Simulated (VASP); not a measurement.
These are PBE GGA, VASP's PBE PAW potentials (set 64) (plane waves; VASP) values and carry that method's errors.

Input for VASP

### KPOINTS
```
kpoints
0
Gamma
 6 6 6
```

### INCAR
```
SYSTEM = CuGaSe2
PREC = Accurate; ENCUT = 500; LREAL = .FALSE.
LASPH = .TRUE.
EDIFF = 1E-6; NELM = 100; ALGO = Normal
LMAXMIX = 4
ISMEAR = 0; SIGMA = 0.05
GGA = PE
IBRION = 2; NSW = 40; ISIF = 3
EDIFFG = -0.02; PSTRESS = 450
LWAVE = .FALSE.; LCHARG = .FALSE.
```

### POSCAR
```
CuGaSe2
1
   -2.5416321952     2.5416321952     5.0247145130
    2.5416321952    -2.5416321952     5.0247145130
    2.5416321952     2.5416321952    -5.0247145130
Ga Cu Se
2 2 4
Direct
  0.5000000000   0.5000000000   1.0000000000
  0.2500000000   0.7500000000   0.5000000000
  1.0000000000   0.0000000000   1.0000000000
  0.7500000000   0.2500000000   0.5000000000
  0.8750000000   0.8845944216   0.5095944216
  0.1154055784   0.6250000000   0.9904055784
  0.3750000000   0.3654055784   0.4904055784
  0.6345944216   0.1250000000   0.0095944216
```

POTCAR, in this order: Ga_d Cu Se (PBE.64 set). Program: vasp_std.

What VASP printed:

OUTCAR:
```
 ion  position               nearest neighbor table
   1  0.500  0.500  0.000-   6 2.22   8 2.22   5 2.22   7 2.22
   2  0.250  0.750  0.500-   5 2.22   7 2.22   8 2.22   6 2.22
   3  0.000  0.000  0.000-   5 2.16   6 2.16   7 2.16   8 2.16
   4  0.750  0.250  0.500-   8 2.16   6 2.16   7 2.16   5 2.16
   5  0.875  0.885  0.510-   3 2.16   4 2.16   2 2.22   1 2.22
   6  0.115  0.625  0.990-   3 2.16   4 2.16   1 2.22   2 2.22
   7  0.375  0.365  0.490-   3 2.16   4 2.16   2 2.22   1 2.22
   8  0.635  0.125  0.010-   4 2.16   3 2.16   1 2.22   2 2.22
  LATTYP: Found a body centered tetragonal cell.
 ALAT       =     5.0832643904
 C/A-ratio  =     1.9769636702
 Subroutine PRICEL returns:
 Original cell was already a primitive cell.
 Subroutine GETGRP returns: Found  8 space group operations
The static configuration has the point symmetry S_4 .
 The point group associated with its full space group is D_2d.
The dynamic configuration has the point symmetry S_4 .
 Subroutine INISYM returns: Found  8 space group operations
 Subroutine IBZKPT returns following result:
 Found     30 irreducible k-points:

 Following reciprocal coordinates:
            Coordinates               Weight
  0.000000  0.000000  0.000000      1.000000
  0.166667 -0.000000  0.000000      8.000000
  0.333333 -0.000000  0.000000      8.000000
  0.500000 -0.000000  0.000000      4.000000
  0.166667  0.166667  0.000000      8.000000
  0.333333  0.166667  0.000000     16.000000
  0.500000  0.166667  0.000000     16.000000
 -0.333333  0.166667 -0.000000     16.000000
 -0.166667  0.166667  0.000000      4.000000
  0.333333  0.333333  0.000000      8.000000
  0.500000  0.333333  0.000000     16.000000
 -0.333333  0.333333  0.000000      4.000000
  0.500000  0.500000  0.000000      2.000000
  0.166667  0.166667  0.166667      8.000000
  0.333333  0.166667  0.166667      8.000000
 -0.166667  0.166667  0.166667      4.000000
...
```

**OSZICAR**
```
       N       E                     dE             d eps       ncg     rms          rms(c)
DAV:   1     0.753091664532E+03    0.75309E+03   -0.31470E+04  2642   0.245E+03
DAV:   2     0.113409904021E+03   -0.63968E+03   -0.62257E+03  2620   0.602E+02
DAV:   3    -0.181712536959E+02   -0.13158E+03   -0.12762E+03  3018   0.228E+02
DAV:   4    -0.279800005360E+02   -0.98087E+01   -0.97088E+01  3623   0.630E+01
DAV:   5    -0.282697320939E+02   -0.28973E+00   -0.28882E+00  3773   0.115E+01    0.156E+01
DAV:   6    -0.278038917668E+02    0.46584E+00   -0.42373E+01  3696   0.117E+02    0.102E+01
DAV:   7    -0.257200471271E+02    0.20838E+01   -0.11135E+01  3389   0.842E+01    0.476E+00
DAV:   8    -0.259907665883E+02   -0.27072E+00   -0.39156E+00  4152   0.234E+01    0.366E+00
DAV:   9    -0.258355836725E+02    0.15518E+00   -0.11689E+00  3588   0.228E+01    0.638E-01
DAV:  10    -0.258416707798E+02   -0.60871E-02   -0.83017E-02  4224   0.480E+00    0.230E-01
DAV:  11    -0.258420437366E+02   -0.37296E-03   -0.18724E-02  3917   0.219E+00    0.153E-01
DAV:  12    -0.258416071749E+02    0.43656E-03   -0.32257E-03  3616   0.140E+00    0.307E-02
DAV:  13    -0.258416122852E+02   -0.51103E-05   -0.30232E-04  3970   0.277E-01    0.297E-02
DAV:  14    -0.258416224787E+02   -0.10193E-04   -0.68406E-05  3861   0.123E-01    0.690E-03
DAV:  15    -0.258416225843E+02   -0.10561E-06   -0.10385E-05  3807   0.688E-02    0.395E-03
DAV:  16    -0.258416228609E+02   -0.27658E-06   -0.29160E-06  2186   0.194E-02
   1 F= 0.10625267E+02 E0= 0.10625267E+02  d E =0.106253E+02
```

### OUTCAR
```
------------------------ aborting loop because EDIFF is reached ----------------------------------------
  FORCE on cell =-STRESS in cart. coord.  units (eV):
  Direction    XX          YY          ZZ          XY          YZ          ZX
  --------------------------------------------------------------------------------------
  Total       36.4617670     36.4617670     36.3411908      0.0000000      0.0000000      0.0000000
  in kB      449.9367891    449.9367891    448.4488836      0.0000000      0.0000000      0.0000000
  external PRESSURE =      -0.5591794 kB  Pullay stress =     450.0000000 kB
  volume of cell :      129.84
      direct lattice vectors                 reciprocal lattice vectors
    -2.541632195  2.541632195  5.024714513     0.000000000  0.196723980  0.099508141
     2.541632195 -2.541632195  5.024714513     0.196723980  0.000000000  0.099508141
     2.541632195  2.541632195 -5.024714513     0.196723980  0.196723980  0.000000000
 POSITION                                       TOTAL-FORCE (eV/Angst)
 -----------------------------------------------------------------------------------
      0.00000      0.00000      5.02471        -0.000000      0.000000     -0.000000
      2.54163      0.00000      2.51236        -0.000000     -0.000000     -0.000000
      0.00000      0.00000      0.00000        -0.000000     -0.000000      0.000000
      0.00000      2.54163      2.51236        -0.000000      0.000000     -0.000000
      1.31959      1.27082      6.28089        -0.005540      0.000000     -0.000000
      3.81245      1.22205     -1.25618        -0.000000      0.005540      0.000000
      1.22205      1.27082      1.25618         0.005540     -0.000000      0.000000
     -1.27082      1.31959      3.76854        -0.000000     -0.005540     -0.000000
 -----------------------------------------------------------------------------------
    total drift:                                0.000006      0.000006      0.000005
  FREE ENERGIE OF THE ION-ELECTRON SYSTEM (eV)
  ---------------------------------------------------
  free  energy   TOTEN  =       -25.8416228609 eV

  energy  without entropy=      -25.8416228609  energy(sigma->0) =      -25.84162286
  enthalpy is  TOTEN    =        10.6252666016 eV   P V=       36.4668894624

 reached required accuracy - stopping structural energy minimisation
```
(Selected blocks of OUTCAR.)

The compound is CuGaSe2 in the chalcopyrite structure. It was relaxed first under an external pressure of 45 GPa. At this pressure the four-coordinated chalcopyrite structure is hypothetical: the real compound turns into a denser, six-coordinated phase at much lower pressure, which a relaxation from the chalcopyrite cell doesn't find.
